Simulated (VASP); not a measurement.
Set up this calculation in VASP 6.6.1, as the native input.

```
Task                   : relaxation of cell and atoms
Functional             : PBE
Potentials or basis    : VASP PAW PBE potentials, release 64 (Cd, Cu, O)
Cutoff                 : 520 eV
k mesh                 : 4 × 4 × 2
Occupations            : gaussian, width 0.15 eV
Spin                   : no spin polarisation
Further INCAR settings : PREC = Normal; ALGO = Fast; EDIFF = 0.0001; IBRION = 2; EDIFFG = -0.08; NSW = 24; ISIF = 3
```

The structure of Cd2CuO3 lies in POSCAR:

```
Cd2CuO3
1.0
    3.6829082200      0.0000000000      0.0000000000
   -1.8414541100      3.1894920800      0.0000000000
    0.0000000000      0.0000000000      7.3763236800
Cd Cu O
2 1 3
Direct
    0.6666666700      0.3333333300      0.2376510100
    0.6666666700      0.3333333300      0.7623489900
    0.0000000000      0.0000000000      0.0000000000
    0.0000000000      0.0000000000      0.5000000000
    0.3333333300      0.6666666700      0.0000000000
    0.3333333300      0.6666666700      0.5000000000
```

The cell was built by a generator and needn't be a form met in nature.

The input as run:

INCAR

```
SYSTEM = Cd2CuO3
PREC = Normal ; ENCUT = 520
EDIFF = 1E-4 ; ISMEAR = 0
SIGMA = 0.15 ; LREAL = .FALSE.
LASPH = .TRUE. ; NELM = 60
ALGO = Fast ; ISIF = 3
LWAVE = .FALSE. ; LCHARG = .FALSE.
GGA = PE ; IBRION = 2
NSW = 24 ; EDIFFG = -0.08
```

KPOINTS

```
Automatic mesh
0
G
  4 4 2
  0 0 0
```

Potentials or basis: VASP PAW PBE potentials, release 64 (Cd, Cu, O).

Command:

```sh
$ cat potpaw_PBE.64/Cd/POTCAR potpaw_PBE.64/Cu/POTCAR potpaw_PBE.64/O/POTCAR > POTCAR
$ mpirun -np 1 vasp_std > vasp.out
```

It gave:

The relaxed volume is 12.69 Å³/atom, the relaxed cell is a = 3.678 Å, b = 3.678 Å, c = 6.500 Å, α = 90.00°, β = 90.00°, γ = 120.00° and the space group after relaxing (to 0.05 Å) is P-6m2 (No. 187). The energy gained by relaxing is 198.2 meV/atom and the ionic steps are 19. The pressure after relaxing is 0.5 GPa, the largest force after relaxing is 0.025 eV/Å and the band gap on the k mesh is none (metal or under the smearing width).

Caveat: the k mesh is coarse (spacing up to 0.49 Å⁻¹), so the values aren't converged; an odd number of electrons without spin polarisation forces a metal; a magnetic or distorted state may lie lower; the run has no spin polarisation; semilocal functionals often make such compounds metallic where correlation or magnetic order opens a gap, which also shifts bond lengths; the relaxation stopped at a loose force limit of 0.08 eV/Å, so its end isn't a converged minimum.

Run time: 2.4 min on 1 thread of Intel(R) Xeon(R) Platinum 8488C (Sapphire Rapids), on a shared host, peak memory 0.17 GiB.
